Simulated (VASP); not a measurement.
Method: PBEsol GGA, VASP's PBE PAW potentials (set 64) (plane waves; VASP).

A VASP calculation is set up with these files.

### POSCAR
```
Li2S
1
    0.0000000000     2.8272200709     2.8272200709
    2.8272200709     0.0000000000     2.8272200709
    2.8272200709     2.8272200709     0.0000000000
Li S
2 1
Direct
  0.2500000000   0.2500000000   0.2500000000
  0.7500000000   0.7500000000   0.7500000000
  0.0000000000   0.0000000000   0.0000000000
```

### INCAR
```
SYSTEM = Li2S
PREC = Accurate; ENCUT = 520; LREAL = .False.
LASPH = .True.; ICHARG = 11
EDIFF = 1E-7; NELM = 100; ALGO = Normal
ISMEAR = 0; SIGMA = 0.05
GGA = PS
LWAVE = .False.; LCHARG = .False.; LORBIT = 11
```

KPOINTS:
```
k-points along high-symmetry lines
15
Line-mode
Reciprocal
  0.000000   0.000000   0.000000 ! GAMMA
  0.500000   0.000000   0.500000 ! X

  0.500000   0.000000   0.500000 ! X
  0.625000   0.250000   0.625000 ! U

  0.375000   0.375000   0.750000 ! K
  0.000000   0.000000   0.000000 ! GAMMA

  0.000000   0.000000   0.000000 ! GAMMA
  0.500000   0.500000   0.500000 ! L

  0.500000   0.500000   0.500000 ! L
  0.500000   0.250000   0.750000 ! W

  0.500000   0.250000   0.750000 ! W
  0.500000   0.000000   0.500000 ! X
```

POTCAR, in this order: Li_sv S (PBE.64 set). Program: vasp_std. Read from the step before: CHGCAR.

The resulting files:

### OSZICAR
```
       N       E                     dE             d eps       ncg     rms          rms(c)
DAV:   1     0.360491678488E+02    0.36049E+02   -0.56963E+03  1800   0.117E+03
DAV:   2    -0.630971398709E+01   -0.42359E+02   -0.40159E+02  2264   0.190E+02
DAV:   3    -0.115004968148E+02   -0.51908E+01   -0.51730E+01  3152   0.539E+01
DAV:   4    -0.117455978167E+02   -0.24510E+00   -0.24498E+00  2664   0.119E+01
DAV:   5    -0.117501224237E+02   -0.45246E-02   -0.45235E-02  2652   0.158E+00
DAV:   6    -0.117502009971E+02   -0.78573E-04   -0.78571E-04  2776   0.192E-01
DAV:   7    -0.117502027684E+02   -0.17713E-05   -0.17714E-05  2788   0.230E-02
DAV:   8    -0.117502028175E+02   -0.49118E-07   -0.49112E-07  2704   0.289E-03
   1 F= -.11750203E+02 E0= -.11750203E+02  d E =-.123453E-11
```

File OUTCAR:
```
 val. band max:        1.5566994659   @ k =   0.0000   0.0000   0.0000

 cond. band min:       4.7597817326   @ k =   0.5000   0.0000   0.5000



 k-point     1 :       0.0000    0.0000    0.0000
  band No.  band energies     occupation
      1     -41.9030      2.00000
      2     -41.8529      2.00000
      3      -9.5236      2.00000
      4       1.5567      2.00000
      5       1.5567      2.00000
      6       1.5567      2.00000
      7       5.7808      0.00000
      8       7.7147      0.00000
      9       7.7147      0.00000
     10       7.7147      0.00000

 k-point     2 :       0.0357    0.0000    0.0357
  band No.  band energies     occupation
      1     -41.9027      2.00000
      2     -41.8531      2.00000
      3      -9.5170      2.00000
      4       1.5064      2.00000
      5       1.5307      2.00000
      6       1.5307      2.00000
      7       5.8412      0.00000
      8       7.7257      0.00000
      9       7.7598      0.00000
     10       7.7598      0.00000

 k-point     3 :       0.0714    0.0000    0.0714
  band No.  band energies     occupation
      1     -41.9020      2.00000
      2     -41.8537      2.00000
      3      -9.4972      2.00000
      4       1.3664      2.00000
      5       1.4558      2.00000
      6       1.4558      2.00000
      7       6.0050      0.00000
      8       7.7582      0.00000
      9       7.8919      0.00000
     10       7.8919      0.00000

 k-point     4 :       0.1071    0.0000    0.1071
  band No.  band energies     occupation
      1     -41.9009      2.00000
      2     -41.8545      2.00000
      3      -9.4651      2.00000
      4       1.1624      2.00000
      5       1.3406      2.00000
      6       1.3406      2.00000
      7       6.2242      0.00000
      8       7.8110      0.00000
      9       8.1025      0.00000
     10       8.1025      0.00000

 k-point     5 :       0.1429    0.0000    0.1429
  band No.  band energies     occupation
...
```

The density is held fixed in this step, so its total energy and stress have no physical meaning.

The compound is Li2S in the antifluorite structure. It was relaxed first.
